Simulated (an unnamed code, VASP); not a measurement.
# Cross-check of Sn (linear Sn chain) between VASP and the unnamed code, part 2 of 2

Aim: how closely do two programs agree when they are given the same cell, functional and k mesh? The cell is taken from a series of runs on this material, whose earlier steps may have relaxed, scaled, displaced or heated it; both programs get it as it stands.

VASP 6.6.1 and the unnamed code.

So far: The structure; VASP: single point, PBEsol, pair 1; the unnamed code: single point, PBEsol, pair 1; Comparison.

## (5) VASP: single point, PBEsol, pair 2

Level of this step: PBEsol, zero-moment start; plane waves and PAW (Sn_d) (VASP).

A single point takes one fixed geometry, so differences don't come from the geometry; what else differs is listed under the comparison. The cell compared in this pair holds 133.43 Å³, against 145.56 Å³ for the pair before.

INCAR

```
SYSTEM = Sn
PREC = Accurate
ENCUT = 500
EDIFF = 1E-06
NELM = 200
ISMEAR = -1
SIGMA = 0.05
LREAL = .FALSE.
ALGO = Normal
GGA = PS
NBANDS = 13
ISPIN = 2
MAGMOM = -0
LORBIT = 11
LWAVE = .FALSE.
LCHARG = .FALSE.
ISIF = 2
LASPH = .TRUE.
GGA_COMPAT = .FALSE.
```

POSCAR

```
Sn
1.0
    7.5000000000      0.0000000000      0.0000000000
    0.0000000000      7.5000000000      0.0000000000
    0.0000000000      0.0000000000      2.3720348906
Sn
1
Direct
    0.5000000000      0.5000000000      0.0000000000
```

KPOINTS

```
Automatic mesh
0
Gamma
1 1 34
0 0 0
```

Potentials, in the order of the species: Sn_d (PBE family, release 64).

Launch:

```sh
$ mpirun -np 1 vasp_std
```

Numbers of over 12 decimals in the logs are rounded to 6 here.

The program printed:

```text
[banner, memory and clock lines left out]
running    1 mpi-ranks, on    1 nodes
[...]
[... a notice as in an earlier step ...]

 LDA part: xc-table for (Slater+PW92), standard interpolation
 POSCAR, INCAR and KPOINTS ok, starting setup
[...]
entering main loop
       N       E                     dE             d eps       ncg     rms          rms(c)
DAV:   1     0.786281940566E+02    0.78628E+02   -0.69962E+03   976   0.906E+02
DAV:   2     0.333974546096E+01   -0.75288E+02   -0.71403E+02  1010   0.216E+02
DAV:   3    -0.213358003426E+01   -0.54733E+01   -0.54358E+01  1116   0.723E+01
DAV:   4    -0.231117267006E+01   -0.17759E+00   -0.17737E+00  1119   0.144E+01
[...]
DAV:  14    -0.217403860913E+01   -0.86638E-05   -0.54665E-07   817   0.664E-03    0.146E-03
DAV:  15    -0.217403978559E+01   -0.11765E-05   -0.84251E-08   678   0.194E-03    0.646E-04
DAV:  16    -0.217403992533E+01   -0.13974E-06   -0.31416E-08   668   0.166E-03
   1 F= -.21740399E+01 E0= -.21709728E+01  d E =-.613427E-02  mag=    -0.0000
```

Parts of OUTCAR (step 5):

```text
  Total        0.1872274      0.1872274      8.8239391      0.0000000      0.0000000      0.0000000
  in kB        2.2482079      2.2482079    105.9569588      0.0000000      0.0000000      0.0000000
  external PRESSURE =      36.8177915 kB  Pullay stress =       0.0000000 kB

  FREE ENERGIE OF THE ION-ELECTRON SYSTEM (eV)
  ---------------------------------------------------
  free  energy   TOTEN  =        -2.1740399253 eV

  energy  without entropy=       -2.1679056515  energy(sigma->0) =       -2.17097279

 magnetization (x)
# of ion       s       p       d       tot
------------------------------------------
    1       -0.000  -0.000  -0.000  -0.000

[... 1 part as in an earlier step ...]

[... 3 further parts left out ...]
[key lines of the parts left out:]
E-fermi :  -2.0122
```

## (6) the unnamed code: single point, PBEsol, pair 2

The same cell, functional, mesh and smearing now go to the unnamed code, which takes its cutoff from its data sets.

The cell is taken from a series of runs on this material, whose earlier steps may have relaxed, scaled, displaced or heated it; both programs get it as it stands.

input.yaml

```yaml
crystal:
  lattice:
    - [7.5, 0.0, 0.0]
    - [0.0, 7.5, 0.0]
    - [0.0, 0.0, 2.3720348906]
  atoms:
    - { symbol: Sn, position: [0.5, 0.5, 0.0], spin: 0.5 }
magnetization:
  spin_polarized: true
kpoints:
  mp_grid: { grid: [1, 1, 34] }
scf:
  occupations: { method: fermi_dirac, width: 0.05 }
hamiltonian:
  xc: pbesol
output:
  transmission:
    e_range: [-2, 2]
    de: 0.035
    kmesh: [1, 1]
    reduced_basis: true
    leads: [[0, 0]]
  stress: true
```

Launch:

```sh
$ dft run input.yaml --threads 4 --pin off --max-ram 8192MiB --backend cpu --events-out ev --progress --plain --runs-dir out
```

The program printed:

```text
[...]
Crystal: 1 atoms, lattice volume = 133.427 Å³
Basis set: ecut = 420 eV, 2599 PW (Γ)
Bands: 12, of which v1, the nominal top of the filled ones, is band 7 counted from 1 (6 counted from 0)
Symmetry: 16 space group operations
[...]
k-points: 18 of 34
[...]
Starting moments: Σ|m| = 0.5 μB on 1 of 1 site
[...]
--- Transmission ---
  basis      : 497 plane waves across, 3 finite elements along
  points     : 1, standing for a mesh of 1 x 1
[...]
crystal 0  : Sn1, at the sites [0, 0], period 2.3720 Å: whole cells are its period
[...]
filled         : 11.0 meV over the level at which it is neutral
    channels       : 3.000000e0 up, 3.000000e0 down
[...]
[key lines of the parts left out:]
SCF converged after 13 iterations
Magnetization: -0.0000 μB (7.0000 up, 7.0000 down)
Free energy (F): -5947.687037 eV
Fermi energy:    -1.460220 eV
P = ⅓ Tr σ = 3.7360 GPa (37.360 kbar)
```

Run time: 22 s. Hardware: 4 threads of Arm Neoverse V1, shared host.

## (7) Side by side

Compared:

```tsv
quantity	unnamed code	VASP	difference
pressure (GPa)	3.74	3.68	+0.05
```

## (8) the unnamed code: single point, PBEsol, pair 3

With cell and atoms fixed, the geometry can't cause a difference; cores, projectors, grids and the points listed under the comparison can. The cell compared in this pair holds 197.11 Å³, against 133.43 Å³ for the pair before.

The cell is taken from a series of runs on this material, whose earlier steps may have relaxed, scaled, displaced or heated it; both programs get it as it stands.

Edit input.yaml of step 6 so:

```diff
@@ -4,3 +4,3 @@
     - [0.0, 7.5, 0.0]
-    - [0.0, 0.0, 2.3720348906]
+    - [0.0, 0.0, 3.504142452]
   atoms:
@@ -10,3 +10,3 @@
 kpoints:
-  mp_grid: { grid: [1, 1, 34] }
+  mp_grid: { grid: [1, 1, 23] }
 scf:
```

The program printed:

```text
[...]
Crystal: 1 atoms, lattice volume = 197.108 Å³
Basis set: ecut = 420 eV, 3843 PW (Γ)
Bands: 12, of which v1, the nominal top of the filled ones, is band 7 counted from 1 (6 counted from 0)
Symmetry: 16 space group operations
[...]
k-points: 12 of 23
[...]
Starting moments: Σ|m| = 0.5 μB on 1 of 1 site
[...]
--- Transmission ---
  basis      : 497 plane waves across, 5 finite elements along
  points     : 1, standing for a mesh of 1 x 1
[...]
crystal 0  : Sn1, at the sites [0, 0], period 3.5041 Å: whole cells are its period
[...]
filled         : 28.2 meV under the level at which it is neutral
    channels       : 3.000000e0 up, 1.000000e0 down
[...]
[key lines of the parts left out:]
SCF converged after 36 iterations
Magnetization: 1.2671 μB (7.6336 up, 6.3664 down)
Free energy (F): -5947.446922 eV
Fermi energy:    -1.704856 eV
P = ⅓ Tr σ = -0.8027 GPa (-8.027 kbar)
```

It took 22 s on 4 threads of Arm Neoverse V1, shared host.

## (9) VASP: single point, PBEsol, pair 3

The same cell, functional, mesh and smearing now go to VASP, with its own data sets.

Edit INCAR of step 5 so:

```diff
@@ -10,5 +10,5 @@
 GGA = PS
-NBANDS = 13
+NBANDS = 14
 ISPIN = 2
-MAGMOM = -0
+MAGMOM = 0.61
 LORBIT = 11
```

Edit POSCAR of step 5 so:

```diff
@@ -4,3 +4,3 @@
     0.0000000000      7.5000000000      0.0000000000
-    0.0000000000      0.0000000000      2.3720348906
+    0.0000000000      0.0000000000      3.5041424520
 Sn
```

KPOINTS

```
Automatic mesh
0
Gamma
1 1 23
0 0 0
```

Launch:

```sh
$ mpirun -np 1 vasp_std
```

The program printed:

```text
[... set-up lines as in an earlier step ...]
 entering main loop
       N       E                     dE             d eps       ncg     rms          rms(c)
DAV:   1     0.643606277460E+02    0.64361E+02   -0.61694E+03   776   0.711E+02
DAV:   2     0.281719111804E+01   -0.61543E+02   -0.59366E+02   762   0.179E+02
DAV:   3    -0.175403506354E+01   -0.45712E+01   -0.45376E+01   858   0.597E+01
DAV:   4    -0.189551256566E+01   -0.14148E+00   -0.14137E+00   768   0.117E+01
[...]
DAV:  25    -0.190581784440E+01    0.17488E-05   -0.12133E-04   696   0.655E-02    0.160E-02
DAV:  26    -0.190581957438E+01   -0.17300E-05   -0.52045E-06   694   0.129E-02    0.116E-02
DAV:  27    -0.190581976168E+01   -0.18730E-06   -0.51589E-06   672   0.149E-02
   1 F= -.19058198E+01 E0= -.18947136E+01  d E =-.222124E-01  mag=    -0.0082
```

Parts of OUTCAR (step 9):

```text
  Total        0.2178134      0.2178134     -4.6049730      0.0000000      0.0000000      0.0000000
  in kB        1.7704792      1.7704792    -37.4311692      0.0000000      0.0000000      0.0000000
  external PRESSURE =     -11.2967369 kB  Pullay stress =       0.0000000 kB

  FREE ENERGIE OF THE ION-ELECTRON SYSTEM (eV)
  ---------------------------------------------------
  free  energy   TOTEN  =        -1.9058197617 eV

  energy  without entropy=       -1.8836073809  energy(sigma->0) =       -1.89471357

 magnetization (x)
# of ion       s       p       d       tot
------------------------------------------
    1        0.000  -0.004  -0.000  -0.004

[... 1 part as in an earlier step ...]

[... 3 further parts left out ...]
[key lines of the parts left out:]
E-fermi :  -2.3361
```

## (10) Comparison

What differs besides the data sets and the points named for the pairs above, as far as they apply: VASP starts from the moments at which the unnamed code ended; site moments are counted in spheres of each program's own size. Total energies have different zeros and are not compared.

The two programs side by side:

```tsv
quantity	unnamed code	VASP	difference
pressure (GPa)	-0.80	-1.13	+0.33
total moment (μB)	-1.27	-0.01	-1.26
moment on Sn1 (μB)	-0.61	0.00	-0.61
```

Without spin-orbit coupling the overall direction of the spins is arbitrary; the signs of the unnamed code's moments are turned here to match VASP's. The two runs ended with unlike total or site moments, perhaps in different magnetic states; the other differences may follow from that, so they don't measure the programs' precision.

## (11) Outcome

```
difference in pressure (single point, PBEsol, pair 1)     : 0.024 GPa
difference in pressure (single point, PBEsol, pair 2)     : 0.054 GPa
difference in total moment (single point, PBEsol, pair 3) : -1.3 μB
```

**Reading.** The difference in pressure is 0.054 GPa (single point, PBEsol, pair 2), within the 1 GPa picked in this series as the mark of a large difference. The single point, PBEsol, pair 3 pair compares unlike magnetic states, so its differences don't measure the programs. The runs of the single point, PBEsol, pair 3 pair ended with unlike moments, so it says little about numerical agreement. What causes the difference of the single point, PBEsol, pair 3 pair stays open here. 5 further pairs of this series are not shown here. How closely two codes agree says nothing of how well the functional describes the real material.

[Lines on the potential files, build, host, timing and source positions are cut from VASP's logs without a mark.]

[Logs are printed without paths, hosts, clocks, repeated set-up lines and the standing remarks that a program may print on its own settings, such as how far it seeks lower states.]

[Hosts, paths, dates, database ids (printed as entryN), source tags and the programs' standing remarks are cut or masked in the printed files.]

[VASP runs that did not converge can be left out without a line of their own.]
